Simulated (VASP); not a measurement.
All values below come from PBE GGA, VASP's PBE PAW potentials (set 64) (plane waves; VASP).

A VASP calculation is set up with these files.

**INCAR**
```
SYSTEM = Be5Au
PREC = Accurate
ENCUT = 400
EDIFF = 1E-7
NELM = 100
ALGO = Normal
LREAL = .FALSE.
LASPH = .TRUE.
ISMEAR = 0
SIGMA = 0.05
GGA = PE
LMAXMIX = 6
LWAVE = .FALSE.
LCHARG = .FALSE.
LORBIT = 11
ICHARG = 11
```

KPOINTS:
```
k-points along high-symmetry lines
15
Line-mode
Reciprocal
  0.000000   0.000000   0.000000 ! GAMMA
 -0.500000  -0.500000   0.000000 ! X

 -0.500000  -0.500000   0.000000 ! X
 -0.375000  -0.375000   0.250000 ! U

 -0.375000   0.000000   0.375000 ! K
  0.000000   0.000000   0.000000 ! GAMMA

  0.000000   0.000000   0.000000 ! GAMMA
  0.000000   0.000000   0.500000 ! L

  0.000000   0.000000   0.500000 ! L
 -0.500000  -0.250000   0.250000 ! W

 -0.500000  -0.250000   0.250000 ! W
 -0.500000  -0.500000   0.000000 ! X
```

File POSCAR:
```
Be5Au
1
   -0.0000000000     3.0557799353     3.0557799353
    3.0557799353     0.0000000000     3.0557799353
    3.0557799353     3.0557799353     0.0000000000
Be Au
5 1
Direct
  0.2500000000   0.2500000000   0.2500000000
  0.6247043923   0.6247043923   0.6247043923
  0.1258868233   0.6247043923   0.6247043923
  0.6247043923   0.1258868233   0.6247043923
  0.6247043923   0.6247043923   0.1258868233
  1.0000000000   1.0000000000   0.0000000000
```

POTCAR, in this order: Be Au (PBE.64 set). Program: vasp_std. Read from the step before: CHGCAR.

The resulting files:

OSZICAR:
```
       N       E                     dE             d eps       ncg     rms          rms(c)
DAV:   1     0.618658066198E+02    0.61866E+02   -0.79673E+03  2576   0.103E+03
DAV:   2    -0.195588794290E+02   -0.81425E+02   -0.78686E+02  2998   0.221E+02
DAV:   3    -0.222422719188E+02   -0.26834E+01   -0.25713E+01  3446   0.428E+01
DAV:   4    -0.222619933787E+02   -0.19721E-01   -0.19716E-01  3048   0.395E+00
DAV:   5    -0.222623297487E+02   -0.33637E-03   -0.33634E-03  3512   0.485E-01
DAV:   6    -0.222623359267E+02   -0.61780E-05   -0.61791E-05  3174   0.661E-02
DAV:   7    -0.222623361282E+02   -0.20156E-06   -0.20153E-06  3478   0.114E-02
DAV:   8    -0.222623361354E+02   -0.71273E-08   -0.71250E-08  2644   0.195E-03
   1 F= -.22262336E+02 E0= -.22262334E+02  d E =-.439715E-05
```

**OUTCAR**
```
 val. band max:        8.2288983225   @ k =  -0.3929  -0.1964   0.3036

 cond. band min:       8.4520408252   @ k =  -0.1607   0.0000   0.1607



 k-point     1 :       0.0000    0.0000    0.0000
  band No.  band energies     occupation
      1      -3.1791      2.00000
      2       1.1888      2.00000
      3       1.1888      2.00000
      4       1.1888      2.00000
      5       1.6485      2.00000
      6       1.6485      2.00000
      7       4.2340      2.00000
      8       7.1459      2.00000
      9       7.1459      2.00000
     10       7.1459      2.00000
     11       9.9883      0.00000
     12      10.3177      0.00000
     13      10.3177      0.00000
     14      10.3177      0.00000

 k-point     2 :      -0.0357   -0.0357    0.0000
  band No.  band energies     occupation
      1      -3.1610      2.00000
      2       1.1737      2.00000
      3       1.1965      2.00000
      4       1.1965      2.00000
      5       1.6445      2.00000
      6       1.6534      2.00000
      7       4.2293      2.00000
      8       7.0736      2.00000
      9       7.0736      2.00000
     10       7.1169      2.00000
     11      10.0577      0.00000
     12      10.1474      0.00000
     13      10.4013      0.00000
     14      10.4013      0.00000

 k-point     3 :      -0.0714   -0.0714    0.0000
  band No.  band energies     occupation
      1      -3.1066      2.00000
      2       1.1318      2.00000
      3       1.2197      2.00000
      4       1.2197      2.00000
      5       1.6291      2.00000
      6       1.6678      2.00000
      7       4.2191      2.00000
      8       6.8775      2.00000
      9       6.8775      2.00000
     10       7.0318      2.00000
     11       9.6771      0.00000
     12      10.2885      0.00000
     13      10.6303      0.00000
     14      10.6303      0.00000

 k-point     4 :      -0.1071   -0.1071    0.0000
  band No.  band energies     occupation
      1      -3.0163      2.00000
...
```

The density is held fixed in this step, so its total energy and stress have no physical meaning. Unless said otherwise, spin-orbit coupling is left out, though it shifts the bands of the heavy elements here.

The compound is Be5Au in the sg216 structure. It was relaxed first. The electron count is odd and the run is not spin-polarised, which forces a metal.
